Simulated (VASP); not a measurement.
CuAu (L1_0): the bulk modulus from VASP (plane waves, PAW) at several levels of theory. Static lattice, third-order Birch-Murnaghan fit over five volumes.

| level | bulk modulus (GPa) |
|---|---|
| LDA | 188 |
| PBE | 140 |
| PBEsol | 171 |
| SCAN | 165 |
| r2SCAN | 157 |

The r2SCAN run settled in a clearly flatter cell (a = 2.890 Å, c = 3.490 Å) than the other levels (SCAN: a = 2.776 Å, c = 3.689 Å), so its bulk modulus belongs to a different tetragonal shape and isn't a like-for-like comparison.

The cell of the LDA run:

```xyz
2
Lattice="2.7614 0.0000 0.0000 0.0000 2.7614 0.0000 0.0000 0.0000 3.6315" Properties=species:S:1:pos:R:3 pbc="T T T"
Cu     0.0000     0.0000     0.0000
Au     1.3807     1.3807     1.8157
```

Only levels that ran to the end are used. Left out are those held back, those with too coarse a band path, GW runs whose mesh misses a band edge, hybrids' fits of cells that aren't cubic and levels without matching references; a question may draw on a part of the rest.

The compound is CuAu in the L1_0 structure.
